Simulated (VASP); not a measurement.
# Mg3SbF3 (R3m) in VASP: single point with PBEsol

Aim: the single point of Mg3SbF3 with PBEsol.

Program: VASP 6.6.1. These are calculated values, not measurements. Logs are shortened: lines on timing, memory, paths and dates and some standing lists are left out, and cuts for length are marked.

### 1 The cell of the first run

The structure is trigonal, space group R3m (No. 160). The conventional cell has a = 7.199 Å, b = 7.199 Å, c = 8.817 Å, α = 90.00°, β = 90.00°, γ = 120.00°. Within 3.1 Å of Mg (site symmetry m) lie 4 F at 2.36 to 2.74 Å and 2 Sb at 2.55 Å. Sb (site symmetry 3m) has 6 Mg at 2.55 Å and 12 F at 3.49 to 3.71 Å within 3.8 Å. Within 3.1 Å of F (site symmetry m) lie 4 Mg at 2.36 to 2.74 Å.

### 2 Single point, PBEsol (atoms displaced along a vibrational mode)

Input file INCAR:

```
SYSTEM = Mg3SbF3
ALGO = Normal
EDIFF = 1E-6
ENCUT = 520
GGA = PS
ISIF = 2
ISMEAR = 0
LASPH = .TRUE.
LCHARG = .TRUE.
LELF = .TRUE.
LREAL = .FALSE.
LVHAR = .TRUE.
LWAVE = .FALSE.
NBANDS = 25
NELM = 60
PREC = Accurate
SIGMA = 0.02
```

Input file KPOINTS:

```
k-points
0
G
  6 6 6
  0 0 0
```

Input file POSCAR:

```
Mg3SbF3
1.0
    5.0906256776      0.0000000000      0.0000000000
    0.0000000000      5.0906256776      0.0000000000
    0.0000000000      0.0000000000      5.0906256776
Mg Sb F
3 1 3
Direct
   -0.0015714329      0.4805852529      0.4805852529
    0.5194147471      0.0015714329      0.4805852529
    0.5194147471      0.4805852529      0.0015714329
    0.4976149212      0.5023850788      0.5023850788
    0.5031117641      0.0177454002      0.0177454002
   -0.0177454002      0.4968882359      0.0177454002
   -0.0177454002      0.0177454002      0.4968882359
```

Potentials or basis: VASP PAW PBE potentials, release 64 (Mg, Sb, F).

The run is started by

```sh
$ cat potpaw_PBE.64/Mg/POTCAR potpaw_PBE.64/Sb/POTCAR potpaw_PBE.64/F/POTCAR > POTCAR
$ mpirun -np 1 vasp_std > vasp.out
```

OUTCAR:

```text
SYSTEM = Mg3SbF3
   EDIFF = 1E-6
   ENCUT = 520
   GGA = PS
   ISIF = 2
   ISMEAR = 0
   LASPH = .TRUE.
   LREAL = .FALSE.
   NELM = 60
   PREC = Accurate

 ion  position               nearest neighbor table
   1  0.998  0.481  0.481-   6 2.36   7 2.36   4 2.55   4 2.55   7 2.74   6 2.74   2 3.45   3 3.45
                             3 3.60   3 3.60   2 3.60   2 3.60
   2  0.519  0.002  0.481-   5 2.36   7 2.36   4 2.55   4 2.55   5 2.74   7 2.74   1 3.45   3 3.45
                             1 3.60   3 3.60   1 3.60   3 3.60
   3  0.519  0.481  0.002-   5 2.36   6 2.36   4 2.55   4 2.55   5 2.74   6 2.74   1 3.45   2 3.45
                             1 3.60   2 3.60   1 3.60   2 3.60
   4  0.498  0.502  0.502-   1 2.55   2 2.55   3 2.55   1 2.55   3 2.55   2 2.55
   5  0.503  0.018  0.018-   2 2.36   3 2.36   2 2.74   3 2.74
   6  0.982  0.497  0.018-   1 2.36   3 2.36   3 2.74   1 2.74
   7  0.982  0.018  0.497-   1 2.36   2 2.36   2 2.74   1 2.74

  LATTYP: Found a simple cubic cell.
 ALAT       =     5.0906256776

  Lattice vectors:

 A1 = (   5.0906256776,   0.0000000000,   0.0000000000)
 A2 = (   0.0000000000,   5.0906256776,   0.0000000000)
 A3 = (   0.0000000000,   0.0000000000,   5.0906256776)

Analysis of symmetry for initial positions (statically):
=====================================================================
 Subroutine PRICEL returns:
 Original cell was already a primitive cell.

 Routine SETGRP: Setting up the symmetry group for a
 simple cubic supercell.

 Subroutine GETGRP returns: Found  6 space group operations
 (whereof  6 operations were pure point group operations)
 out of a pool of 48 trial point group operations.

The static configuration has the point symmetry C_3v.

Analysis of symmetry for dynamics (positions and initial velocities):
=====================================================================
 Subroutine PRICEL returns:
 Original cell was already a primitive cell.

 Routine SETGRP: Setting up the symmetry group for a
 simple cubic supercell.

 Subroutine GETGRP returns: Found  6 space group operations
 (whereof  6 operations were pure point group operations)
 out of a pool of 48 trial point group operations.

The dynamic configuration has the point symmetry C_3v.

 Subroutine INISYM returns: Found  6 space group operations
 (whereof  6 operations are pure point group operations),
 and found     1 'primitive' translations

----------------------------------------------------------------------------------------

                                     Primitive cell

  volume of cell :     131.9209

  direct lattice vectors                    reciprocal lattice vectors
     5.090625678  0.000000000  0.000000000     0.196439507  0.000000000  0.000000000
     0.000000000  5.090625678  0.000000000     0.000000000  0.196439507  0.000000000
     0.000000000  0.000000000  5.090625678     0.000000000  0.000000000  0.196439507

  length of vectors
     5.090625678  5.090625678  5.090625678     0.196439507  0.196439507  0.196439507

  position of ions in fractional coordinates (direct lattice)
     0.998428567  0.480585253  0.480585253
     0.519414747  0.001571433  0.480585253
     0.519414747  0.480585253  0.001571433
     0.497614921  0.502385079  0.502385079
     0.503111764  0.017745400  0.017745400
     0.982254600  0.496888236  0.017745400
     0.982254600  0.017745400  0.496888236

  ion indices of the primitive-cell ions
   primitive index   ion index
                 1           1
                 2           2
                 3           3
                 4           4
                 5           5
                 6           6
                 7           7

----------------------------------------------------------------------------------------

 KPOINTS: k-points

Automatic generation of k-mesh.
 Grid dimensions read from file:
 generate k-points for:    6    6    6

 Generating k-lattice:

  Cartesian coordinates                     Fractional coordinates (reciprocal lattice)
     0.032739918  0.000000000  0.000000000     0.166666667  0.000000000  0.000000000
     0.000000000  0.032739918  0.000000000     0.000000000  0.166666667  0.000000000
     0.000000000  0.000000000  0.032739918     0.000000000  0.000000000  0.166666667

  Length of vectors
     0.032739918  0.032739918  0.032739918

  Shift w.r.t. Gamma in fractional coordinates (k-lattice)
     0.000000000  0.000000000  0.000000000

 Subroutine IBZKPT returns following result:
 ===========================================

 Found     32 irreducible k-points:

 Following reciprocal coordinates:
            Coordinates               Weight
  0.000000  0.000000  0.000000      1.000000
  0.166667  0.000000  0.000000      6.000000
  0.333333  0.000000  0.000000      6.000000
  0.500000  0.000000  0.000000      3.000000
  0.166667  0.166667  0.000000      6.000000
  0.000000  0.166667  0.166667      6.000000
[... 16 lines left out ...]
 -0.333333  0.333333  0.166667      6.000000
  0.500000  0.333333  0.166667     12.000000
 [... further k-points ...]
   k-points           NKPTS =     32   k-points in BZ     NKDIM =     32   number of bands    NBANDS=     25
   number of dos      NEDOS =    301   number of ions     NIONS =      7
   total plane-waves  NPLWV =  64000
   dimension x,y,z NGX =    40 NGY =   40 NGZ =   40
   dimension x,y,z NGXF=    80 NGYF=   80 NGZF=   80
   ions per type =               3   1   3
   NGX,Y,Z   is equivalent  to a cutoff of  13.06, 13.06, 13.06 a.u.
   NGXF,Y,Z  is equivalent  to a cutoff of  26.13, 26.13, 26.13 a.u.
 SYSTEM =  Mg3SbF3
   PREC   = accura    normal or accurate (medium, high low for compatibility)
   ISTART =      0    job   : 0-new  1-cont  2-samecut
   ICHARG =      2    charge: 1-file 2-atom 10-const
   ISPIN  =      1    spin polarized calculation?
   LNONCOLLINEAR =      F non collinear calculations
   LSORBIT =      F    spin-orbit coupling
   LASPH  =      T    aspherical Exc in radial PAW
   ENCUT  =  520.0 eV  38.22 Ry    6.18 a.u.   9.47  9.47  9.47*2*pi/ulx,y,z
   NELM   =     60;   NELMIN=  2; NELMDL= -5     # of ELM steps
   EDIFF  = 0.1E-05   stopping-criterion for ELM
   LREAL  =      F    real-space projection
   EDIFFG = 0.1E-04   stopping-criterion for IOM
   NSW    =      0    number of steps for IOM
   IBRION =     -1    ionic relax: 0-MD 1-quasi-New 2-CG
   NFREE  =      0    steps in history (QN), initial steepest desc. (CG)
   ISIF   =      2    stress and relaxation
   ISYM   =      2    0-nonsym 1-usesym 2-fastsym
   POTIM  = 0.5000    time-step for ionic-motion
   TEBEG  =    0.0;   TEEND  =   0.0 temperature during run
   PSTRESS=    0.0 pullay stress
   NELECT =      32.0000    total number of electrons
   NUPDOWN=      -1.0000    fix difference up-down
   EMIN   =  10.00;   EMAX   =-10.00  energy-range for DOS
   EFERMI =   0.00;   METHOD = LEGACY
   ISMEAR =     0;   SIGMA  =   0.02  broadening in eV -4-tet -1-fermi 0-gaus
   EFERMI_NEDOS =   21; number of points for ismear=-14 and -15
   IALGO  =     38    algorithm
   IMIX   =      4    mixing-type and parameters
     AMIX     =   0.40;   BMIX     =  1.00
     AMIX_MAG =   1.60;   BMIX_MAG =  1.00
  volume/ion in A,a.u.               =      18.85       127.18
  Fermi-wavevector in a.u.,A,eV,Ry     =   1.020987  1.929386 14.182917  1.042415
  Thomas-Fermi vector in A             =   2.154587
   LORBIT       =      0    0 simple, 1 ext, 2 COOP (PROOUT), +10 PAW based schemes
   GGA     = PS    functional components
   LHFCALC =     F    Hartree Fock is set to
   AEXX    =    0.0000 exact exchange contribution
   IVDW    =     0    specifies the selected vdW correction
   LEPSILON=     F    determine dielectric tensor
   LRPA    =     F    only Hartree local field effects (RPA)
 non-spin polarized calculation
 Gauss-broadening in eV      SIGMA  =   0.02
  energy-cutoff  :      520.00
  volume of cell :      131.92
 maximum number of plane-waves:      3596
 NGX is ok and might be reduce to    40
   NGX = 19   NGY = 19   NGZ = 19

 number of electron      31.9999971 magnetization

 Free energy of the ion-electron system (eV)
  ---------------------------------------------------
  ext. energy  EPLUGINS =         0.00000000
  ---------------------------------------------------
  free energy    TOTEN  =       -28.08698755 eV

  energy without entropy =      -28.08698755  energy(sigma->0) =      -28.08698755

 E-fermi :   0.7399     XC(G=0):  -8.5403

 val. band max:        0.6182306182   @ k =   0.0000   0.0000   0.0000
 cond. band min:       4.1848266418   @ k =   0.0000   0.0000   0.0000
 fundamental gap:      3.5665960236
 Fermi energy:         0.7399076324

 k-point     1 :       0.0000    0.0000    0.0000
  band No.  band energies     occupation
      1     -20.1020      2.00000
      2     -19.9986      2.00000
      3     -19.9986      2.00000
      4      -7.7593      2.00000
      5      -2.8085      2.00000
      6      -2.8081      2.00000
[... 17 lines left out ...]
     24      10.0165      0.00000
     25      10.0165      0.00000

 k-point     2 :       0.1667    0.0000    0.0000
  band No.  band energies     occupation
      1     -20.0955      2.00000
      2     -20.0040      2.00000
      3     -19.9979      2.00000
      4      -7.7474      2.00000
      5      -2.7526      2.00000
      6      -2.7509      2.00000
[... 17 lines left out ...]
     24      10.1814      0.00000
     25      10.2324      0.00000

 k-point     3 :       0.3333    0.0000    0.0000
  band No.  band energies     occupation
      1     -20.0795      2.00000
      2     -20.0180      2.00000
      3     -19.9967      2.00000
      4      -7.7235      2.00000
      5      -2.6042      2.00000
      6      -2.6028      2.00000
[... 552 lines left out ...]
 k-point    23 :      -0.3333    0.3333    0.1667
  band No.  band energies     occupation
      1     -20.0575      2.00000
      2     -20.0195      2.00000
      3     -20.0104      2.00000
      4      -7.5958      2.00000
      5      -3.0177      2.00000
      6      -2.9684      2.00000
[... 17 lines left out ...]
     24       9.8537      0.00000
     25      10.0992      0.00000

 k-point    24 :       0.5000    0.3333    0.1667
  band No.  band energies     occupation
      1     -20.0476      2.00000
      2     -20.0262      2.00000
      3     -20.0116      2.00000
      4      -7.5607      2.00000
      5      -3.0535      2.00000
      6      -3.0226      2.00000
[... 17 lines left out ...]
     24       9.7754      0.00000
     25       9.8565      0.00000

 [... further k-points ...]
[... 5 lines left out ...]
  --------------------------------------------------------------------------------------
  -------------------------------------------------------------------------------------
  Total        0.3093885      0.3093885      0.3093885     -0.1936285      0.1936285     -0.1936285
  in kB        3.7575200      3.7575200      3.7575200     -2.3516158      2.3516158     -2.3516158
  external PRESSURE =       3.7575200 kB  Pullay stress =       0.0000000 kB

 VOLUME and BASIS-vectors are now :
 -----------------------------------------------------------------------------
  energy-cutoff  :      520.00
  volume of cell :      131.92
      direct lattice vectors                 reciprocal lattice vectors
     5.090625678  0.000000000  0.000000000     0.196439507  0.000000000  0.000000000
     0.000000000  5.090625678  0.000000000     0.000000000  0.196439507  0.000000000
     0.000000000  0.000000000  5.090625678     0.000000000  0.000000000  0.196439507

 POSITION                                       TOTAL-FORCE (eV/Angst)
 -----------------------------------------------------------------------------------
      5.08263      2.44648      2.44648        -0.046745     -0.581646     -0.581646
      2.64415      0.00800      2.44648         0.581646      0.046745     -0.581646
      2.64415      2.44648      0.00800         0.581646     -0.581646      0.046745
      2.53317      2.55745      2.55745        -0.385518      0.385518      0.385518
      2.56115      0.09034      0.09034         0.079535      0.405282      0.405282
      5.00029      2.52947      0.09034        -0.405282     -0.079535      0.405282
      5.00029      0.09034      2.52947        -0.405282      0.405282     -0.079535
 -----------------------------------------------------------------------------------
    total drift:                               -0.000759      0.000759      0.000759

  FREE ENERGIE OF THE ION-ELECTRON SYSTEM (eV)
  ---------------------------------------------------
  free  energy   TOTEN  =       -28.0869875528 eV

  energy  without entropy=      -28.0869875528  energy(sigma->0) =      -28.08698755
```

Run time: 85 s. Hardware: 1 thread of Intel Xeon Platinum 8488C (Sapphire Rapids), shared host; peak memory 0.29 GiB.

What came out:

```yaml
Free_energy: -28.0870 eV
Pressure: 0.4 GPa
Largest_force: 0.824 eV/Å
Band_gap_on_the_k_mesh: 3.57 eV
```

Forces in eV/Å, atoms in the order of the input:
```
Mg  -0.047 -0.582 -0.582
Mg   0.582  0.047 -0.582
Mg   0.582 -0.582  0.047
Sb  -0.386  0.386  0.386
F    0.080  0.405  0.405
F   -0.405 -0.080  0.405
F   -0.405  0.405 -0.080
```

Levels at points of the mesh, in eV from the valence-band top:
| k point | band 13 | band 14 | band 15 | band 16 | band 17 | band 18 | band 19 | band 20 |
| --- | --- | --- | --- | --- | --- | --- | --- | --- |
| (0.00, 0.00, 0.00) | -1.87 | -0.03 | -0.03 | 0.00 | 3.57 | 3.62 | 3.62 | 7.03 |
| (0.50, 0.00, 0.00) | -1.92 | -1.61 | -0.32 | -0.30 | 4.43 | 4.53 | 6.58 | 6.62 |
| (0.50, 0.50, 0.00) | -1.74 | -0.89 | -0.86 | -0.64 | 4.41 | 5.25 | 6.71 | 6.72 |
| (0.50, 0.50, 0.50) | -1.73 | -0.32 | -0.32 | -0.28 | 4.32 | 4.32 | 4.34 | 8.26 |

Caveat: the cell differs from its parent crystal (atoms displaced along a vibrational mode); the PAW data sets were made with another functional, which shifts forces and pressure a little; spin-orbit coupling is left out, which moves the levels of the heavy elements.
